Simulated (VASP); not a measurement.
A convergence study with VASP on Se (trig): one setting is varied, all else stays as given below, so the limit is that of these other settings. Each run relaxes cell and ions; the cell shown is the tightest run's result.

```yaml
crystal:
  lattice:
    - [2.25987, -3.91421, 0.00000]
    - [2.25987, 3.91421, 0.00000]
    - [0.00000, 0.00000, 5.04647]
  atoms:
    - { symbol: Se, position: [0.00000, 0.21928, 0.66667] }
    - { symbol: Se, position: [0.78072, 0.78072, 0.00000] }
    - { symbol: Se, position: [0.21928, 0.00000, 0.33333] }
```

All values below come from PBE GGA, VASP's PBE PAW potentials (set 64) (plane waves; VASP 6.6.1). The tightest run used: 550 eV cut-off, 10×10×7 Γ-centred mesh, Gaussian smearing of 0.050 eV, potentials Se.

The reference is 10×10×7 mesh, which took about 7 core-minutes. Costs are core time on shared hosts, one run each; read them as rough ratios.

**Question.** Of the settings 2×2×1 mesh; 3×3×2 mesh; 4×4×3 mesh; 5×5×4 mesh; 6×6×4 mesh; 7×7×5 mesh; 8×8×6 mesh; 9×9×6 mesh; 10×10×7 mesh, which is the lowest that keeps the difference from the reference in relaxed volume (Å³/atom) within 0.1 from there on, and what does it cost?

**Answer.** 5×5×4 mesh; its cost over the reference is about 1/2.
| setting | absolute difference in relaxed volume, sign dropped (Å³/atom) | cost over the reference |
|---|---|---|
| 2×2×1 mesh | 12.028 | about 1/3 |
| 3×3×2 mesh | 1.023 | about 1/7 |
| 4×4×3 mesh | 0.766 | about 1/5 |
| 5×5×4 mesh | 0.033 | about 1/2 |
| 6×6×4 mesh | 0.067 | within a factor of 2 |
| 7×7×5 mesh | 0.016 | within a factor of 2 |
| 8×8×6 mesh | 0.003 | within a factor of 2 |
| 9×9×6 mesh | 0.003 | within a factor of 2 |
| 10×10×7 mesh | 0.000 | reference |

Left out are rungs that failed or repeat a setting and relaxations that didn't move; long series are thinned to 24 rows.

The compound is Se in the trig structure.
